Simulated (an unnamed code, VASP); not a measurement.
# HfTeS in two plane-wave programs

Aim: how closely do two programs agree when they are given the same cell, functional and k mesh? The cell is taken from a series of runs on this material, whose earlier steps may have relaxed, scaled, displaced or heated it; both programs get it as it stands.

Method: plane waves, with VASP 6.6.1 beside it; PBEsol, in the unnamed code.

**1. Starting point**

The cell holds 3 atoms: 1 Hf, 1 S and 1 Te. Cell: a = 3.734 Å, b = 3.791 Å, c = 30.000 Å, α = 90.0°, β = 90.0°, γ = 119.5°. Vacuum lies along c.

**2. The unnamed code: zone-centre phonons, PBEsol**

The unnamed code runs on its PAW soft_1 files.

Second derivatives magnify differences that forces hide, and they need a tight electronic threshold.

input.yaml

```yaml
crystal:
  lattice:
    - [3.7343976054, 0.0, 0.0]
    - [-1.8671988027, 3.2987648579, 0.0]
    - [0.0, 0.0, 30.0]
  atoms:
    - { symbol: Hf, position: [0.0002870791, 0.0005741581, 0.3389695773] }
    - { symbol: S, position: [0.3314866651, 0.6629733302, 0.3816122737] }
    - { symbol: Te, position: [0.6682262558, 0.3364525116, 0.2760848157] }
  periodic: [true, true, false]
kpoints:
  mp_grid: { grid: [15, 15, 1] }
hamiltonian:
  xc: pbesol
  pseudopotentials: { kind: paw, paw: { folder: soft_1 }, xc_functional: pbe }
scf:
  occupations: { method: methfessel_paxton, width: 0.2 }
output:
  eigenvalues: true
phonons:
  method: dfpt
```

On the command line:

```
> dft run input.yaml --threads 8 --pin off --max-ram 16384MiB --backend cpu --events-out ev --progress --plain --runs-dir out
```

Numbers of over 12 decimals in the logs are rounded to 6 here.

Log:

```text
zone centre: on kpoints.mp_grid the ground state, and the responses unless they are solved on pairs of k-points, stand on 64 of the mesh's 225 k-points, reduced under 2 symmetry operations, with k and −k counted as one. Each operation leaves every solved displacement unchanged or reverses it
Engine: dft, aarch64-unknown-linux-gnu
Pseudopotentials: kind: paw
Pseudopotential: Hf, paw, valence charge 26, recommended cutoff 420 eV (normal), soft_1/Hf.paw
Pseudopotential: S, paw, valence charge 6, recommended cutoff 420 eV (normal), soft_1/S.paw
Pseudopotential: Te, paw, valence charge 16, recommended cutoff 420 eV (normal), soft_1/Te.paw
Functional definition: PBEsol
  exchange = pbesol_x
  correlation = pbesol_c
Crystal: 3 atoms, lattice volume = 369.567 Å³
Basis set: ecut = 420 eV, 7233 PW (Γ), exchange–correlation on 54×54×432 points (8 copies of the dense FFT grid, shifted against one another)
Bands: 29, of which v1, the nominal top of the filled ones, is band 24 counted from 1 (23 counted from 0)
Symmetry: 2 space group operations
k-points: 64 of 225 (time reversal used)
Non-local potential: Hf, projectors of the file, l = 0: 3, l = 1: 2, l = 2: 2, l = 3: 3
Non-local potential: S, projectors of the file, l = 0: 2, l = 1: 2, l = 2: 1
Non-local potential: Te, projectors of the file, l = 0: 2, l = 1: 2, l = 2: 2, l = 3: 1
PAW form: soft (Blöchl's): semilocal exchange-correlation on the pseudo side does not see the compensation charge
PAW frozen core: Hf, regenerated for the run's functional, and the local potential with it (the file was generated under x = pbe(κ = 0.804, μ = 0.219515), c = pbe(β = 0.066725))
PAW frozen core: S, regenerated for the run's functional, and the local potential with it (the file was generated under x = pbe(κ = 0.804, μ = 0.219515), c = pbe(β = 0.066725))
PAW frozen core: Te, regenerated for the run's functional, and the local potential with it (the file was generated under x = pbe(κ = 0.804, μ = 0.219515), c = pbe(β = 0.066725))
PAW one-centre angular grid: Hf, 590 points (default); XC on 64 Gauss nodes
PAW one-centre angular grid: S, 110 points (default); XC on 64 Gauss nodes
PAW one-centre angular grid: Te, 590 points (default); XC on 64 Gauss nodes
Initial density: superposition of atomic densities (neutral atoms: chi_scale 0, normalization atom)
Initial wavefunctions: pseudopotential atomic-orbital guess
Functional: x = pbesol(κ = 0.804, μ = 0.123457), c = pbesol(β = 0.046)
SCF iter   1: F=—  HF=-23389.336667 eV  |F-HF|=—  |Δ(HF+E_count)|=         —  Δρ=1.78e-2  dr2=1.82e0  ethr=3.10e-3  ⟨swp⟩=12.9  Hψ=12493  notcnv=0
preconditioner: auto → LDOS  [metal: Δε(μ)=0.100 eV  Ē_g=11.341 eV  σ=0.200 eV  W_gap=0.40  n_scr=28 (ndim 8)  ℏωp=10.6 eV  f_vac=0.762  D(μ)=0.23/eV (n_scr^D=2)  β→1.0]
SCF iter   2: F=—  HF=-23389.616427 eV  |F-HF|=—  |Δ(HF+E_count)|=   2.80e-1  S|Δr|=    0.00e0  Δρ=2.02e-2  dr2=2.67e0  ethr=3.10e-3  ⟨swp⟩=4.6  Hψ=5940  notcnv=0  defer=8
SCF iter   3: F=—  HF=-23388.801495 eV  |F-HF|=—  |Δ(HF+E_count)|=   8.15e-1  S|Δr|=    0.00e0  Δρ=2.26e-3  dr2=3.04e-2  ethr=3.10e-3  ⟨swp⟩=4.0  Hψ=4455  notcnv=0  defer=8
SCF iter   4: F=—  HF=-23388.805435 eV  |F-HF|=—  |Δ(HF+E_count)|=   3.94e-3  S|Δr|=    0.00e0  Δρ=1.60e-3  dr2=4.80e-2  ethr=6.33e-5  ⟨swp⟩=3.7  Hψ=5116  notcnv=0  defer=6
SCF iter   5: F=—  HF=-23388.798280 eV  |F-HF|=—  |Δ(HF+E_count)|=   7.15e-3  S|Δr|=    0.00e0  Δρ=4.41e-4  dr2=5.89e-3  ethr=6.33e-5  ⟨swp⟩=3.6  Hψ=3859  notcnv=0  defer=6
SCF iter   6: F=—  HF=-23388.797578 eV  |F-HF|=—  |Δ(HF+E_count)|=   7.02e-4  S|Δr|=    0.00e0  Δρ=1.19e-4  dr2=5.05e-5  ethr=1.23e-5  ⟨swp⟩=2.9  Hψ=2939  notcnv=0  defer=6
SCF iter   7: F=—  HF=-23388.797624 eV  |F-HF|=—  |Δ(HF+E_count)|=   4.59e-5  S|Δr|=    0.00e0  Δρ=5.53e-5  dr2=1.06e-5  ethr=1.05e-7  ⟨swp⟩=3.6  Hψ=4495  notcnv=0  defer=6
SCF iter   8: F=—  HF=-23388.797619 eV  |F-HF|=—  |Δ(HF+E_count)|=   4.82e-6  S|Δr|=    0.00e0  Δρ=1.51e-5  dr2=8.32e-7  ethr=2.20e-8  ⟨swp⟩=2.9  Hψ=3612  notcnv=0  defer=6
SCF iter   9: F=—  HF=-23388.797702 eV  |F-HF|=—  |Δ(HF+E_count)|=   8.32e-5  S|Δr|=    0.00e0  Δρ=3.75e-6  dr2=1.10e-7  ethr=1.73e-9  ⟨swp⟩=3.9  Hψ=4820  notcnv=0  defer=6
SCF iter  10: F=—  HF=-23388.797703 eV  |F-HF|=—  |Δ(HF+E_count)|=   8.90e-8  S|Δr|=    0.00e0  Δρ=1.39e-6  dr2=9.06e-9  ethr=2.29e-10  ⟨swp⟩=2.8  Hψ=3615  notcnv=0  defer=6
SCF iter  11: F=—  HF=-23388.797703 eV  |F-HF|=—  |Δ(HF+E_count)|=   3.15e-8  S|Δr|=    0.00e0  Δρ=4.44e-7  dr2=8.35e-10  ethr=1.89e-11  ⟨swp⟩=3.4  Hψ=4486  notcnv=0  defer=6
SCF iter  12: F=—  HF=-23388.797703 eV  |F-HF|=—  |Δ(HF+E_count)|=   7.68e-9  S|Δr|=    0.00e0  Δρ=2.14e-7  dr2=1.35e-10  ethr=1.74e-12  ⟨swp⟩=3.0  Hψ=4043  notcnv=0  defer=6
SCF iter  13: F=-23388.797703 eV  HF=-23388.797703 eV  |F-HF|=9.46e-11  |Δ(HF+E_count)|=   2.59e-9  S|Δr|=    0.00e0  Δρ=4.01e-8  dr2=5.18e-12  ethr=1.00e-12  ⟨swp⟩=14.0  Hψ=17181  notcnv=0
SCF 1 converged in 13 iterations: F = -23388.797703 eV  dr2 = 5.18e-12
  greatest PAW one-centre occupation: 0.998 electrons in one spin orbital (limit 2), on the Hf atom at site 0 (counted from 0), in its partial waves of l = 3
DFPT response loops at Γ: preconditioner auto → none (partly filled bands, converged f_vac=0.770); β = 0.50; Broyden in place of MSR1
SCF converged after 13 iterations
Stability not checked: this state was not tested for a lower state beside it, because cold or Methfessel-Paxton smearing, or corrected tetrahedra, fill the levels in a way that the test cannot read (fill_not_monotonic; see scf.lower_state_search)
Free energy (F): -23388.797703 eV
Harris-Foulkes:  -23388.797703 eV  (|F-HF|=9.46e-11)
Internal energy: -23388.798984 eV  (E = F + TS)
E sigma→0 (E₀):  -23388.798023 eV
Entropy (-TS):   0.001281 eV (0.427 meV/atom)
Fermi energy:    -4.715595 eV
Step filling:    the computed levels leave a gap of 0.0252 eV = 0.1 smearing widths at the electron count; against every level under it full and every level over it empty, smearing changes F+E_penalty+E_count by -0.461 meV and its σ→0 estimate by -0.781 meV
--- Per-component energies (eV) ---
  E_band       = -1175.534843
  E_kinetic    = 684.496596
  E_local      = -112808.354851  (includes V_loc(G=0)·N_el)
  E_nonlocal   = 170.606542
  E_hartree    = 55842.386852
  E_xc         = -473.162380
  E_vxc        = -437.844056  (∫ρ·V_xc dr)
  E_paw        = -12763.139771  (= ΣΔE_a)
  E_vpaw       = -469.212902  (= ΣTr[D̂ρ^β])
  E_aug_tail   = 0.000177  (compensation charges beyond the density's cutoff)
  E_ewald      = 45956.680035
  E_core_change = 1.687817  (= ΣΔE_core)
  E_smearing   = 0.001281  (= −TS)
  E_closure    = 0.000000  (closes the sum)
  Σ components = -23388.797703   (vs F -23388.797703, Δ=0.00e0)
--- Band table (eV; the first three rows and the last of 64) ---
  k-point 0: bands = [... 20 lower, -8.4648, -6.8353, -4.5940, -4.4466, -4.0669, -3.9077, -3.2480, -1.3963, ... 1 higher]
  k-point 1: bands = [... 20 lower, -8.4476, -6.7386, -5.1603, -4.7181, -3.9450, -3.6174, -3.0698, -1.2806, ... 1 higher]
  k-point 2: bands = [... 20 lower, -8.4026, -6.5957, -6.0267, -5.0977, -4.0227, -3.1940, -2.8096, -1.3233, ... 1 higher]
  k-point 63: bands = [... 20 lower, -8.6432, -8.0311, -7.1551, -6.7377, -3.8678, -2.9229, -2.0569, -1.1157, ... 1 higher]
--- Phonons (Γ-DFPT): 9 representative perturbations + reference, on 64 of 225 k-points (Σ response iterations 42) ---
  k mesh reduced under 2 symmetry operations, with k and −k counted as one. Each operation leaves every solved displacement unchanged or reverses it
  ASR residual: 4.812e-5 → 0.000e0 eV/Å²; symmetrization residual: 4.954e-5 eV/Å²
  ASR residual per site (eV/Å²): 3.67e-5 4.81e-5 2.32e-5
  Γ frequencies (cm⁻¹): 0.00 0.00 0.00 90.96 91.96 177.40 227.59 228.21 285.56
  non-analytic LO–TO correction: not included (Born effective charges unavailable; polar crystals: no LO–TO splitting at Γ)
```

Wall time 2.4 min (8 threads of Arm Neoverse V1, shared host); peak memory 2.6 GiB.

Reading the cycles: dr2 is the Hartree energy of the density residual (eV), the measure of convergence; HF is the Harris–Foulkes estimate of the energy, which meets the free energy F at convergence.

(Part 1 of 2 ends here.)

[Lines on the potential files, build, host, timing and source positions are cut from VASP's logs without a mark.]

[Logs are printed without paths, hosts, clocks, repeated set-up lines and the standing remarks that a program may print on its own settings, such as how far it seeks lower states.]

[Hosts, paths, dates, database ids (printed as entryN), source tags and the programs' standing remarks are cut or masked in the printed files.]

[VASP runs that did not converge can be left out without a line of their own.]
